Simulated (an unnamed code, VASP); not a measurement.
## One calculation of RbNaAs, two programs

```
CELL_PARAMETERS angstrom
2.72225 4.71507 0.00000
-2.72225 4.71507 0.00000
0.00000 0.00000 7.39070
ATOMIC_POSITIONS crystal
Rb 0.00000 0.00000 0.32491
Rb 0.00000 0.00000 0.82491
As 0.33333 0.33333 0.57436
As 0.66667 0.66667 0.07436
Na 0.66667 0.66667 0.57600
Na 0.33333 0.33333 0.07600
```

The cell was built by a generator and needn't be a form met in nature.

Alike in both runs: functional PBE; k mesh 5 × 5 × 2; occupations gaussian, width 0.161 eV; no spin polarisation.

The unnamed code relaxed the structure, and its values are those at the end. VASP's run is a single point on that final structure, the one shown.

|  | VASP | unnamed code |
| --- | --- | --- |
| version | VASP 6.6.1 | unnamed code |
| potentials or method | VASP PAW PBE potentials, release 64 (Rb_sv, As, Na_pv) | PAW plane waves |
| plane-wave cutoff (eV) | 520 | 420 |
| valence electrons in the cell | 42 | 66 |

|  | VASP | unnamed code | unnamed code less VASP |
| --- | --- | --- | --- |
| gap on the k mesh at the Fermi level (eV) | none | none | - |
| pressure (GPa) | 0.0 | 0.0 | -0.03 |

A gap of «none» marks a metal or a gap that the smearing closes. With one functional, cell and mesh, what is left measures potentials, basis and numerics. The two sets of potentials don't hold the same shells in valence. The unnamed code warned: «structure_snapped_to_symmetry».

Caveats: the k mesh is coarse (spacing up to 0.43 Å⁻¹), so the values aren't converged.
